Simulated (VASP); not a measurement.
## Ga2CoO4: structure and properties in VASP

What structure does Ga2CoO4 take at this level, and what are its properties? The steps: full relaxation (r2SCAN), single point with fields (r2SCAN), band structure (r2SCAN), total and projected DOS (r2SCAN), electric field gradients (r2SCAN), volume scan with r2SCAN and fit for r2SCAN. The start is a computed cell from the Materials Project.

Main program and level: VASP 6.6.1; r2SCAN, spin-polarised from a ferromagnetic start; plane waves and PAW (Ga_d, Co, O).

## Step 1: Starting point

Before any relaxation, the start is as follows. It takes space group Fd-3m (No. 227, cubic). Conventional cell: a = 8.349 Å, b = 8.349 Å, c = 8.349 Å, α = 90.00°, β = 90.00°, γ = 90.00°. Ga has 6 O at 2.00 Å nearest. Nearest to Co lie 4 O at 1.97 Å. O has 1 Co at 1.97 Å and 3 Ga at 2.00 Å nearest. Farther neighbours and most contacts between anions are not listed.

Structure file:

```xyz
14
Lattice="0.0000 4.1744 4.1744 4.1744 0.0000 4.1744 4.1744 4.1744 0.0000" Properties=species:S:1:pos:R:3 pbc="T T T"
Ga    5.2180    3.1308    3.1308
Ga    5.2180    5.2180    5.2180
Ga    3.1308    5.2180    3.1308
Ga    3.1308    3.1308    5.2180
Co    2.0872    2.0872    2.0872
Co    0.0000    0.0000    0.0000
O     5.3140    7.2092    5.3140
O     3.2268    3.2268    3.2268
O     3.2268    5.1220    5.1220
O     5.1220    5.1220    3.2268
O     5.3140    5.3140    7.2092
O     7.2092    5.3140    5.3140
O     5.1220    3.2268    5.1220
O     7.2092    7.2092    7.2092
```

## Step 2: Full relaxation (r2SCAN)

Properties are meant for the cell that this level of theory prefers, so cell and atoms are relaxed first (ISIF = 3) until forces and stress are small; EDIFFG sets the threshold. r2SCAN adds the kinetic-energy density, costs more than a GGA and is run with LASPH.

The input, INCAR:

```
SYSTEM = Ga2CoO4
PREC = Accurate
ENCUT = 520
EDIFF = 1E-06
NELM = 100
ISMEAR = 0
SIGMA = 0.05
LREAL = .FALSE.
ALGO = Normal
METAGGA = R2SCAN
LASPH = .TRUE.
NBANDS = 83
ISPIN = 2
MAGMOM = 0 0 0 0 2 2 0 0 0 0 0 0 0 0
LMAXMIX = 4
LORBIT = 11
LWAVE = .FALSE.
LCHARG = .FALSE.
KPAR = 8
IBRION = 2
NSW = 60
ISIF = 3
EDIFFG = -0.01
```

The input, POSCAR:

```
Ga2CoO4
1.0
    0.0000000000      4.1743957729      4.1743957729
    4.1743957729      0.0000000000      4.1743957729
    4.1743957729      4.1743957729      0.0000000000
Ga Co O
4 2 8
Direct
    0.1250000000      0.6250000000      0.6250000000
    0.6250000000      0.6250000000      0.6250000000
    0.6250000000      0.1250000000      0.6250000000
    0.6250000000      0.6250000000      0.1250000000
    0.2500000000      0.2500000000      0.2500000000
    0.0000000000      0.0000000000      0.0000000000
    0.8635051400      0.4094845900      0.8635051400
    0.3864948600      0.3864948600      0.3864948600
    0.8405154100      0.3864948600      0.3864948600
    0.3864948600      0.3864948600      0.8405154100
    0.8635051400      0.8635051400      0.4094845900
    0.4094845900      0.8635051400      0.8635051400
    0.3864948600      0.8405154100      0.3864948600
    0.8635051400      0.8635051400      0.8635051400
```

The input, KPOINTS:

```
Automatic mesh
0
Gamma
6 6 6
0 0 0
```

The projector-augmented-wave data sets are Ga_d, Co and O (PBE family, release 64).

Run with:

```sh
$ mpirun -np 8 vasp_std
```

Log:

```text
[banner, memory and clock lines left out]
running    8 mpi-ranks, on    1 nodes
 distrk:  each k-point on    1 cores,    8 groups
 distr:  one band on    1 cores,    1 groups

 POSCAR found type information on POSCAR GaCoO
 POSCAR found :  3 types and      14 ions
|                                                                             |
|           W    W    AA    RRRRR   N    N  II  N    N   GGGG   !!!           |
|           W    W   A  A   R    R  NN   N  II  NN   N  G    G  !!!           |
|           W    W  A    A  R    R  N N  N  II  N N  N  G       !!!           |
|           W WW W  AAAAAA  RRRRR   N  N N  II  N  N N  G  GGG   !            |
|           WW  WW  A    A  R   R   N   NN  II  N   NN  G    G                |
|           W    W  A    A  R    R  N    N  II  N    N   GGGG   !!!           |
|                                                                             |
|     For optimal performance we recommend to set                             |
|       NCORE = 2 up to number-of-cores-per-socket                            |
|     NCORE specifies how many cores store one orbital (NPAR=cpu/NCORE).      |
|     This setting can greatly improve the performance of VASP for DFT.       |
|     The default, NCORE=1 might be grossly inefficient on modern             |
|     multi-core architectures or massively parallel machines. Do your        |
|     Unfortunately you need to use the default for GW and RPA                |
|     calculations (for HF NCORE is supported but not extensively tested      |
|     yet).                                                                   |
|                                                                             |

|                                                                             |
|               ----> ADVICE to this user running VASP <----                  |
|                                                                             |
|     You enforced a specific xc type in the INCAR file but a different       |
|     [... a line on the potential file left out ...]
|     I HOPE YOU KNOW WHAT YOU ARE DOING!                                     |
|                                                                             |

 LDA part: xc-table for (None), standard interpolation
 POSCAR, INCAR and KPOINTS ok, starting setup
 FFT: planning ... GRIDC
 FFT: planning ... GRID_SOFT
 FFT: planning ... GRID
 WAVECAR not read
 entering main loop
       N       E                     dE             d eps       ncg     rms          rms(c)
DAV:   1     0.164230072081E+04    0.16423E+04   -0.48410E+04  6170   0.249E+03
DAV:   2     0.242042025351E+03   -0.14003E+04   -0.12466E+04  5320   0.736E+02
DAV:   3    -0.141164075672E+03   -0.38321E+03   -0.35788E+03  5900   0.265E+02
DAV:   4    -0.183589882984E+03   -0.42426E+02   -0.40925E+02  6554   0.912E+01
DAV:   5    -0.185703759455E+03   -0.21139E+01   -0.20757E+01  7400   0.217E+01    0.371E+01
DAV:   6    -0.170137625496E+03    0.15566E+02   -0.15557E+02  8082   0.930E+01    0.856E+01
DAV:   7    -0.142076962455E+03    0.28061E+02   -0.53443E+01  6994   0.962E+01    0.133E+01
DAV:   8    -0.144679696138E+03   -0.26027E+01   -0.13305E+01  6410   0.231E+01    0.106E+01
DAV:   9    -0.145786585031E+03   -0.11069E+01   -0.17983E+00  6866   0.806E+00    0.373E+00
DAV:  10    -0.145877442627E+03   -0.90858E-01   -0.22860E-01  7884   0.371E+00    0.210E+00
DAV:  11    -0.145914575151E+03   -0.37133E-01   -0.72934E-02  6458   0.134E+00    0.120E+00
DAV:  12    -0.145928201025E+03   -0.13626E-01   -0.11359E-02  7668   0.955E-01    0.350E-01
DAV:  13    -0.145927991754E+03    0.20927E-03   -0.24023E-03  6748   0.378E-01    0.231E-01
DAV:  14    -0.145928199940E+03   -0.20819E-03   -0.57425E-04  7472   0.199E-01    0.920E-02
DAV:  15    -0.145928176537E+03    0.23403E-04   -0.16335E-04  8389   0.113E-01    0.389E-02
DAV:  16    -0.145928157396E+03    0.19142E-04   -0.48232E-05  7336   0.568E-02    0.120E-02
DAV:  17    -0.145928150221E+03    0.71748E-05   -0.17611E-05  5664   0.233E-02    0.594E-03
DAV:  18    -0.145928152201E+03   -0.19805E-05   -0.28429E-06  4496   0.116E-02    0.284E-03
DAV:  19    -0.145928151633E+03    0.56847E-06   -0.38065E-07  3216   0.375E-03
   1 F= -.14592815E+03 E0= -.14592815E+03  d E =-.145928E+03  mag=     6.0000
 curvature:   0.00 expect dE= 0.000E+00 dE for cont linesearch  0.000E+00
 trial: gam= 0.00000 g(F)=  0.700E-04 g(S)=  0.691E-03 ort = 0.000E+00 (trialstep = 0.100E+01)
 search vector abs. value=  0.761E-03
 bond charge predicted
       N       E                     dE             d eps       ncg     rms          rms(c)
DAV:   1    -0.145934180995E+03   -0.60288E-02   -0.11974E-01  7373   0.282E+00    0.524E-01
DAV:   2    -0.145929411370E+03    0.47696E-02   -0.12237E-02  7204   0.908E-01    0.261E-01
DAV:   3    -0.145928394386E+03    0.10170E-02   -0.21498E-03  8581   0.406E-01    0.147E-01
DAV:   4    -0.145928303296E+03    0.91090E-04   -0.27532E-04  7463   0.107E-01    0.546E-02
DAV:   5    -0.145928239169E+03    0.64127E-04   -0.52152E-05  8994   0.600E-02    0.126E-02
DAV:   6    -0.145928235594E+03    0.35749E-05   -0.26161E-05  6198   0.343E-02    0.643E-03
DAV:   7    -0.145928237651E+03   -0.20572E-05   -0.24015E-06  4112   0.771E-03    0.247E-03
DAV:   8    -0.145928238517E+03   -0.86595E-06   -0.25770E-07  3094   0.342E-03
   2 F= -.14592824E+03 E0= -.14592824E+03  d E =-.868843E-04  mag=     6.0000
[...]
3 F= -.14592836E+03 E0= -.14592836E+03  d E =-.213300E-03  mag=     6.0000
 curvature:  -0.28 expect dE=-0.114E-04 dE for cont linesearch -0.226E-05
 ZBRENT: interpolating
 opt :   0.6163  next Energy=  -145.928367 (dE=-0.215E-03)
 bond charge predicted
       N       E                     dE             d eps       ncg     rms          rms(c)
DAV:   1    -0.145928379858E+03   -0.15850E-04   -0.32615E-04  7417   0.145E-01    0.267E-02
DAV:   2    -0.145928366005E+03    0.13854E-04   -0.33380E-05  7143   0.477E-02    0.133E-02
DAV:   3    -0.145928361390E+03    0.46142E-05   -0.56410E-06  6793   0.206E-02    0.759E-03
DAV:   4    -0.145928360677E+03    0.71299E-06   -0.83626E-07  3024   0.582E-03
   4 F= -.14592836E+03 E0= -.14592836E+03  d E =-.209044E-03  mag=     6.0000
 curvature:  -0.25 expect dE=-0.208E-04 dE for cont linesearch -0.610E-05
 trial: gam= 0.00000 g(F)=  0.339E-04 g(S)=  0.496E-04 ort =-0.136E-03 (trialstep = 0.923E+00)
 search vector abs. value=  0.835E-04
 reached required accuracy - stopping structural energy minimisation
```

Wall time 6.4 min (8 MPI ranks of Intel Xeon 6975P-C (Granite Rapids), shared host); peak memory 5.1 GiB.

Lines that name or quote the potential files are left out of all logs, and their timing lines are given in words.

From OUTCAR (step 2):

```text
ion  position               nearest neighbor table
   1  0.125  0.625  0.625-   7 2.00  10 2.00  11 2.00  13 2.00   8 2.00  14 2.00
   2  0.625  0.625  0.625-   7 2.00   9 2.00  10 2.00  11 2.00  12 2.00  13 2.00
   3  0.625  0.125  0.625-   9 2.00  10 2.00  11 2.00  12 2.00   8 2.00  14 2.00
   4  0.625  0.625  0.125-   7 2.00   9 2.00  12 2.00  13 2.00   8 2.00  14 2.00
   5  0.250  0.250  0.250-   8 1.97   9 1.97  10 1.97  13 1.97
   6  0.000  0.000  0.000-  14 1.97  11 1.97  12 1.97   7 1.97
   7  0.864  0.409  0.864-   6 1.97   4 2.00   1 2.00   2 2.00
   8  0.386  0.386  0.386-   5 1.97   4 2.00   1 2.00   3 2.00
   9  0.841  0.386  0.386-   5 1.97   4 2.00   3 2.00   2 2.00
  10  0.386  0.386  0.841-   5 1.97   3 2.00   1 2.00   2 2.00
  11  0.864  0.864  0.409-   6 1.97   3 2.00   1 2.00   2 2.00
  12  0.409  0.864  0.864-   6 1.97   4 2.00   3 2.00   2 2.00
  13  0.386  0.841  0.386-   5 1.97   4 2.00   1 2.00   2 2.00
  14  0.864  0.864  0.864-   6 1.97   4 2.00   1 2.00   3 2.00

  LATTYP: Found a face centered cubic cell.
 ALAT       =     8.3487915458

 Subroutine GETGRP returns: Found 48 space group operations
 (whereof 24 operations were pure point group operations)

The static configuration has the point symmetry T_d .
 The point group associated with its full space group is O_h .

 Found     16 irreducible k-points:

   k-points           NKPTS =     16   k-points in BZ     NKDIM =     16   number of bands    NBANDS=     83

   dimension x,y,z NGX =    48 NGY =   48 NGZ =   48
   dimension x,y,z NGXF=    96 NGYF=   96 NGZF=   96

   ENCUT  =  520.0 eV  38.22 Ry    6.18 a.u.  10.98 10.98 10.98*2*pi/ulx,y,z

   NELECT =     118.0000    total number of electrons

 k-points in reciprocal lattice and weights: Automatic mesh
   0.00000000  0.00000000  0.00000000       0.005
   0.16666667  0.00000000  0.00000000       0.037
   0.33333333  0.00000000  0.00000000       0.037
   0.50000000  0.00000000  0.00000000       0.019
   0.16666667  0.16666667  0.00000000       0.028
   0.33333333  0.16666667  0.00000000       0.111
   0.50000000  0.16666667  0.00000000       0.111
  -0.33333333  0.16666667  0.00000000       0.111
  -0.16666667  0.16666667  0.00000000       0.056
[...]
-0.33333333  0.33333333  0.16666667       0.111
  -0.33333333  0.50000000  0.16666667       0.056

 average (electrostatic) potential at core
       1 -68.6705       2 -68.6705       3 -68.6705       4 -68.6705       5 -87.3899
       6 -87.3899       7 -73.2562       8 -73.2562       9 -73.2562      10 -73.2562
      11 -73.2562      12 -73.2562      13 -73.2562      14 -73.2562

 E-fermi :   5.9642

 spin component 1
 k-point     1 :       0.0000    0.0000    0.0000
  band No.  band energies     occupation
    ...
     58       4.3784      1.00000
     59       4.3784      1.00000
     60       4.5445      1.00000
     61       4.5445      1.00000
     62       4.5446      1.00000
     63       7.1871      0.00000
     64      10.7678      0.00000
     65      10.7678      0.00000
     66      10.7678      0.00000
     67      12.0646      0.00000
    ...

 k-point     2 :       0.1667    0.0000    0.0000
  band No.  band energies     occupation
    ...
     58       4.3201      1.00000
     59       4.3702      1.00000
     60       4.3703      1.00000
     61       4.5417      1.00000
     62       4.5417      1.00000
     63       7.7453      0.00000
     64      11.0040      0.00000
     65      11.0249      0.00000
     66      11.0249      0.00000
     67      11.8433      0.00000
    ...

 k-point     3 :       0.3333    0.0000    0.0000
  band No.  band energies     occupation
    ...
     58       4.2341      1.00000
     59       4.3356      1.00000
     60       4.3356      1.00000
     61       4.5386      1.00000
     62       4.5386      1.00000
     63       8.8841      0.00000
     64      11.1637      0.00000
     65      11.5805      0.00000
     66      11.6510      0.00000
     67      11.6510      0.00000
    ...

 k-point     4 :       0.5000    0.0000    0.0000
  band No.  band energies     occupation
    ...
     58       4.1885      1.00000
     59       4.3061      1.00000
     60       4.3061      1.00000
     61       4.5379      1.00000
     62       4.5379      1.00000
     63       9.9279      0.00000
     64      10.3101      0.00000
     65      12.0996      0.00000
     66      12.0996      0.00000
     67      12.2148      0.00000
    ...

 k-point     5 :       0.1667    0.1667    0.0000
  band No.  band energies     occupation
    ...
     58       4.3313      1.00000
     59       4.3313      1.00000
     60       4.4199      1.00000
     61       4.4854      1.00000
     62       4.4854      1.00000
     63       7.9222      0.00000
     64      10.9529      0.00000
     65      11.1665      0.00000
     66      11.1665      0.00000
     67      12.2153      0.00000
    ...

 k-point     6 :       0.3333    0.1667    0.0000
  band No.  band energies     occupation
    ...
     58       4.2532      1.00000
     59       4.3420      1.00000
     60       4.3837      1.00000
     61       4.4298      1.00000
     62       4.5008      1.00000
     63       8.8286      0.00000
     64      11.2874      0.00000
     65      11.6789      0.00000
     66      11.7040      0.00000
     67      11.7332      0.00000
    ...

  Total       -0.0692660     -0.0692660     -0.0692660      0.0000000      0.0000000      0.0000000
  in kB       -0.7615608     -0.7615608     -0.7615608      0.0000000      0.0000000      0.0000000
  external PRESSURE =      -0.7615608 kB  Pullay stress =       0.0000000 kB

  energy-cutoff  :      520.00
  volume of cell :      145.72
      direct lattice vectors                 reciprocal lattice vectors
     0.000000000  4.176687581  4.176687581    -0.119712090  0.119712090  0.119712090
     4.176687581  0.000000000  4.176687581     0.119712090 -0.119712090  0.119712090
     4.176687581  4.176687581  0.000000000     0.119712090  0.119712090 -0.119712090

 POSITION                                       TOTAL-FORCE (eV/Angst)
 -----------------------------------------------------------------------------------
      5.22086      3.13252      3.13252        -0.000000     -0.000000     -0.000000
      5.22086      5.22086      5.22086        -0.000000     -0.000000     -0.000000
      3.13252      5.22086      3.13252        -0.000000     -0.000000     -0.000000
      3.13252      3.13252      5.22086        -0.000000     -0.000000     -0.000000
      2.08834      2.08834      2.08834        -0.000000     -0.000000     -0.000000
      4.17669      4.17669      8.35338        -0.000000     -0.000000     -0.000000
      5.31711      7.21295      5.31711         0.005414     -0.005414      0.005414
      3.22877      3.22877      3.22877         0.005414      0.005414      0.005414
      3.22877      5.12461      5.12461         0.005414     -0.005414     -0.005414
      5.12461      5.12461      3.22877        -0.005414     -0.005414      0.005414
      5.31711      5.31711      7.21295         0.005414      0.005414     -0.005414
      7.21295      5.31711      5.31711        -0.005414      0.005414      0.005414
      5.12461      3.22877      5.12461        -0.005414      0.005414     -0.005414
      7.21295      7.21295      7.21295        -0.005414     -0.005414     -0.005414
 -----------------------------------------------------------------------------------
    total drift:                                0.000000      0.000000      0.000000

  FREE ENERGIE OF THE ION-ELECTRON SYSTEM (eV)
  ---------------------------------------------------
  free  energy   TOTEN  =      -145.9283606774 eV

  energy  without entropy=     -145.9283606774  energy(sigma->0) =     -145.92836068

 reached required accuracy - stopping structural energy minimisation

 total charge
# of ion       s       p       d       tot
------------------------------------------
    1        0.636   0.710  10.268  11.613
    2        0.636   0.710  10.268  11.613
    3        0.636   0.710  10.268  11.613
    4        0.636   0.710  10.268  11.613
    5        0.335   0.420   7.097   7.851
    6        0.335   0.420   7.097   7.851
    7        1.560   3.529   0.000   5.089
    8        1.560   3.529   0.000   5.089
    9        1.560   3.529   0.000   5.089
   10        1.560   3.529   0.000   5.089
   11        1.560   3.529   0.000   5.089
   12        1.560   3.529   0.000   5.089
   13        1.560   3.529   0.000   5.089
   14        1.560   3.529   0.000   5.089
--------------------------------------------------
tot         15.694  31.912  55.264 102.870

 magnetization (x)
# of ion       s       p       d       tot
------------------------------------------
    1        0.003   0.004   0.004   0.010
    2        0.003   0.004   0.004   0.010
    3        0.003   0.004   0.004   0.010
    4        0.003   0.004   0.004   0.010
    5        0.022   0.056   2.575   2.653
    6        0.022   0.056   2.575   2.653
    7        0.005   0.050   0.000   0.055
    8        0.005   0.050   0.000   0.055
    9        0.005   0.050   0.000   0.055
   10        0.005   0.050   0.000   0.055
   11        0.005   0.050   0.000   0.055
   12        0.005   0.050   0.000   0.055
   13        0.005   0.050   0.000   0.055
   14        0.005   0.050   0.000   0.055
--------------------------------------------------
tot          0.097   0.528   5.165   5.790

[... 6 further parts left out ...]
```

The magnetic state follows from one typed start and may not be the lowest. The gap is read on the k-mesh alone, so it is an upper bound where the band edges lie off the mesh. Direct gaps are counted within one spin. The valence top and the conduction bottom belong to opposite spins. The PAW data sets were made with PBE, which is usual practice but a small mismatch for other functionals. The run keeps the 48 symmetry operations of its start, so it cannot find a distortion of lower symmetry.

Little changed from the start: no atom moved by 0.005 Å and no cell edge by 0.1 %.

This step gave:

| Property | Result |
| --- | --- |
| electrons | 118 |
| bands | 83 |
| irreducible k-points | 16 |
| symmetry operations | 48 |
| free energy (TOTEN) | -145.9284 eV |
| Fermi energy | 5.964 eV |
| pressure | -0.07616 GPa |
| moment of the cell, from the last line of the log | 6 μB |
| metallic | no |
| valence top at k | 0.3333, 0.3333, 0 |
| conduction bottom at k | 0, 0, 0 |
| least direct gap on the k-mesh, within one spin | 1.938 eV |
| SCF cycles over all ionic steps | 37 |
| gap on the k-mesh | 1.522 eV |

Spin moment in the PAW sphere by atom:

```csv
atom,spin moment in the PAW sphere (μB)
Ga1,0.01
Ga2,0.01
Ga3,0.01
Ga4,0.01
Co5,2.65
Co6,2.65
O7,0.06
O8,0.06
O9,0.06
O10,0.06
O11,0.06
O12,0.06
O13,0.06
O14,0.06
```

It ends with a largest force of 0.009 eV/Å and a pressure of -0.08 GPa.

[end of part 1 of 7]

[Lines on the potential files, build, host, timing and source positions are cut from VASP's logs without a mark.]

[Logs are printed without paths, hosts, clocks, repeated set-up lines and the standing remarks that a program may print on its own settings, such as how far it seeks lower states.]

[Hosts, paths, dates, database ids (printed as entryN), source tags and the programs' standing remarks are cut or masked in the printed files.]

[A measured line is paired with the nearest computed mode of its activity, which favours agreement.]

[In band tables of VASP the shares of atoms and orbitals are scaled to a sum of 1 inside the atoms' spheres.]
